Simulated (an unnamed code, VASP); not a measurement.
# Cross-check of Ni (linear Ni chain, spacing 2.168 A) between VASP and the unnamed code, part 2 of 2

Wanted: the spread between two codes on one cell, functional and k mesh. The cell is taken from a series of runs on this material, whose earlier steps may have relaxed, scaled, displaced or heated it; both programs get it as it stands.

VASP 6.6.1 and the unnamed code.

So far: Starting point; the unnamed code: single point, PBE, pair 1; VASP: single point, PBE, pair 1; Comparison; the unnamed code: single point, PBE, pair 2.

### Step 6. VASP: single point, PBE, pair 2

Level of this step: PBE, spin-polarised from a ferromagnetic start (one magnetic atom a cell); plane waves and PAW (Ni) (VASP).

The same cell, functional, mesh and smearing now go to VASP, with its own data sets.

File INCAR:

```
SYSTEM = Ni
PREC = Accurate
ENCUT = 600
EDIFF = 1E-06
NELM = 200
ISMEAR = -1
SIGMA = 0.05
LREAL = .FALSE.
ALGO = Normal
GGA = PE
NBANDS = 12
ISPIN = 2
MAGMOM = 1.12
LASPH = .TRUE.
LMAXMIX = 4
LORBIT = 11
LWAVE = .FALSE.
LCHARG = .FALSE.
ISIF = 2
GGA_COMPAT = .FALSE.
KPAR = 2
```

File POSCAR:

```
Ni
1.0
   12.0000000000      0.0000000000      0.0000000000
    0.0000000000     12.0000000000      0.0000000000
    0.0000000000      0.0000000000      2.2764000000
Ni
1
Direct
    0.5000000000      0.5000000000      0.0000000000
```

File KPOINTS:

```
Automatic mesh
0
Gamma
1 1 51
0 0 0
```

PAW data sets: Ni (PBE family, release 64).

On the command line:

```bash
mpirun -np 2 vasp_std
```

Numbers of over 12 decimals in the logs are rounded to 6 here.

What it wrote:

```text
[... set-up lines as in an earlier step ...]
 entering main loop
       N       E                     dE             d eps       ncg     rms          rms(c)
DAV:   1     0.449154998102E+02    0.44915E+02   -0.30262E+03  1248   0.577E+02
DAV:   2    -0.124851235917E+01   -0.46164E+02   -0.40310E+02  1464   0.130E+02
DAV:   3    -0.289581498216E+01   -0.16473E+01   -0.15482E+01  1484   0.264E+01
DAV:   4    -0.291837366359E+01   -0.22559E-01   -0.22551E-01  1520   0.442E+00
[...]
DAV:  25    -0.267304812968E+01   -0.51991E-05   -0.18345E-07  1304   0.130E-03    0.148E-04
DAV:  26    -0.267305114665E+01   -0.30170E-05   -0.31006E-07  1272   0.117E-03    0.109E-04
DAV:  27    -0.267305140307E+01   -0.25642E-06   -0.14039E-08  1288   0.360E-04
   1 F= -.26730514E+01 E0= -.26549569E+01  d E =-.361889E-01  mag=     1.1469
```

From OUTCAR (step 6):

```text
  Total       -0.0075011     -0.0075011     -1.4526968     -0.0000000     -0.0000000     -0.0000000
  in kB       -0.0366629     -0.0366629     -7.1002641     -0.0000000     -0.0000000     -0.0000000
  external PRESSURE =      -2.3911966 kB  Pullay stress =       0.0000000 kB

  FREE ENERGIE OF THE ION-ELECTRON SYSTEM (eV)
  ---------------------------------------------------
  free  energy   TOTEN  =        -2.6730514031 eV

  energy  without entropy=       -2.6368624875  energy(sigma->0) =       -2.65495695

 magnetization (x)
# of ion       s       p       d       tot
------------------------------------------
    1        0.029  -0.003   1.101   1.127

[... 2 parts as in an earlier step ...]

[... 2 further parts left out ...]
[key lines of the parts left out:]
E-fermi :  -4.4689
```

### Step 7. Side by side

What differs besides the data sets and the points named for the pairs above, as far as they apply: the data sets hold 18 valence electrons in the unnamed code (on its PAW soft_1 files) and 10 in VASP. Total energies have different zeros and are not compared.

Compared:

```
          quantity  unnamed  VASP  difference
    pressure (GPa)   -0.24  -0.24        0.00
 total moment (μB)    1.16   1.15       +0.01
moment on Ni1 (μB)    1.12   1.13       -0.01
```

Where the cell holds vacuum, a pressure given here is an average over it and none of the material.

### Step 8. The unnamed code: single point, PBE, pair 3

A single point takes one fixed geometry, so differences don't come from the geometry; what else differs is listed under the comparison.

The cell is taken from a series of runs on this material, whose earlier steps may have relaxed, scaled, displaced or heated it; both programs get it as it stands.

File input.yaml:

```yaml
crystal:
  lattice:
    - [12.0, 0.0, 0.0]
    - [0.0, 12.0, 0.0]
    - [0.0, 0.0, 2.2764]
  atoms:
    - { symbol: Ni, position: [0.5, 0.5, 0.0], spin: 0.3 }
magnetization:
  spin_polarized: true
kpoints:
  mp_grid: { grid: [1, 1, 51] }
hamiltonian:
  xc: pbe
  pseudopotentials: { kind: paw, paw: { folder: soft_1 } }
scf:
  occupations: { method: fermi_dirac, width: 0.05 }
  max_iter: 120
  convergence: { dr2_threshold: 1.0e-08 }
  lower_state_search: "off"
basis:
  ecutwfc: 420.0
output:
  stress: true
```

On the command line:

```bash
dft run input.yaml --threads 1 --pin off --max-ram 2560MiB --backend cpu --events-out ev --progress --plain --runs-dir out
```

What it wrote:

```text
[...]
Crystal: 1 atoms, lattice volume = 327.802 Å³
Basis set: ecut = 420 eV, 6431 PW (Γ)
Bands: 14, of which v1, the nominal top of the filled ones, is band 9 counted from 1 (8 counted from 0)
Symmetry: 16 space group operations
[...]
k-points: 26 of 51
[...]
Internal energy: -5836.870153 eV  (E = F + TS)
E sigma→0 (E₀):  -5836.888198 eV
Entropy (-TS):   -0.036090 eV (-36.090 meV/atom)
Fermi energy:    -4.183039 eV
[...]
--- Stress (GPa, compression-positive) ---
       -0.000122       0.000000       0.000000
        0.000000      -0.000122       0.000000
        0.000000       0.000000      -0.725658
  P = ⅓ Tr σ = -0.2420 GPa (-2.420 kbar)
[key lines of the parts left out:]
SCF converged after 16 iterations
Magnetization: 1.1571 μB (9.5786 up, 8.4214 down)
Free energy (F): -5836.906242 eV
```

Elapsed: 15 s, on 1 thread of Arm Neoverse V2, shared host; peak memory 0.55 GiB.

### Step 9. VASP: single point, PBE, pair 3

The same cell, functional, mesh and smearing now go to VASP, with its own data sets.

INCAR is that of step 6.

POSCAR is that of step 6.

KPOINTS is that of step 6.

On the command line:

```bash
mpirun -np 2 vasp_std
```

What it wrote:

```text
[... set-up lines as in an earlier step ...]
 entering main loop
       N       E                     dE             d eps       ncg     rms          rms(c)
[... 27 cycles as in an earlier step ...]
   1 F= -.26730514E+01 E0= -.26549569E+01  d E =-.361889E-01  mag=     1.1469
```

OUTCAR, selected parts (step 9):

```text
[... 7 parts as in an earlier step ...]

[... 1 further part left out ...]
[key lines of the parts left out:]
E-fermi :  -4.4689
```

### Step 10. Comparison

What differs besides the data sets and the points named for the pairs above, as far as they apply: the data sets hold 18 valence electrons in the unnamed code (on its PAW soft_1 files) and 10 in VASP. Total energies have different zeros and are not compared.

The two programs side by side:

```
          quantity  unnamed  VASP  difference
    pressure (GPa)   -0.24  -0.24        0.00
 total moment (μB)    1.16   1.15       +0.01
moment on Ni1 (μB)    1.12   1.13       -0.01
```

Where the cell holds vacuum, a pressure given here is an average over it and none of the material.

### Step 11. Results

```json
{
  "difference in total moment (single point, PBE, pair 1)": "0.0048 μB",
  "difference in total moment (single point, PBE, pair 2)": "0.010 μB",
  "difference in total moment (single point, PBE, pair 3)": "0.010 μB"
}
```

The difference in total moment is 0.0048 μB (single point, PBE, pair 1). The data sets hold unlike numbers of valence electrons (18 in the unnamed code and 10 in VASP), so part of the differences may come from the potentials. Pairs 2 and 3 hold one cell, so they aren't independent. 5 further pairs of this series are not shown here. How closely two codes agree says nothing of how well the functional describes the real material.

[Lines on the potential files, build, host, timing and source positions are cut from VASP's logs without a mark.]

[Logs are printed without paths, hosts, clocks, repeated set-up lines and the standing remarks that a program may print on its own settings, such as how far it seeks lower states.]

[Hosts, paths, dates, database ids (printed as entryN), source tags and the programs' standing remarks are cut or masked in the printed files.]

[VASP runs that did not converge can be left out without a line of their own.]
